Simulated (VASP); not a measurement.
Data:

```
Rh
1.0
    2.70805     0.00000     0.00000
    0.00000     3.82976     0.00000
    0.00000     0.00000    25.94969
Rh
8
Direct
  0.00000   0.00000   0.31737
  0.50000   0.50000   0.36955
  0.00000   0.00000   0.42173
  0.50000   0.50000   0.47391
  0.00000   0.00000   0.52609
  0.50000   0.50000   0.57827
  0.00000   0.00000   0.63045
  0.50000   0.50000   0.68263
```

Method: PBE GGA, VASP's PBE PAW potentials (set 64) (plane waves; VASP). Run with PREC = Normal, EDIFF = 1E-5, 400 eV cut-off, 10×7×1 Γ-centred mesh, first-order Methfessel-Paxton smearing of 0.10 eV, potentials Rh_pv.

**Question.** The ions are relaxed. Which structure does the run end with?

**Answer.** 
```
Rh
1.0
    2.70805     0.00000     0.00000
    0.00000     3.82976     0.00000
    0.00000     0.00000    25.94969
Rh
8
Cartesian
  0.00000   0.00000   8.35994
  1.35403   1.91488   9.56305
  0.00000   0.00000  10.95845
  1.35403   1.91488  12.32171
  0.00000   0.00000  13.62799
  1.35403   1.91488  14.99125
  0.00000   0.00000  16.38664
  1.35403   1.91488  17.58976
```

**Question.** How much energy does the relaxation gain?

**Answer.** The energy (σ→0) changes by -17.8 meV/atom, in 8 ionic steps.

The cell is a thin slab with vacuum, built from Rh (fcc): (110) face.
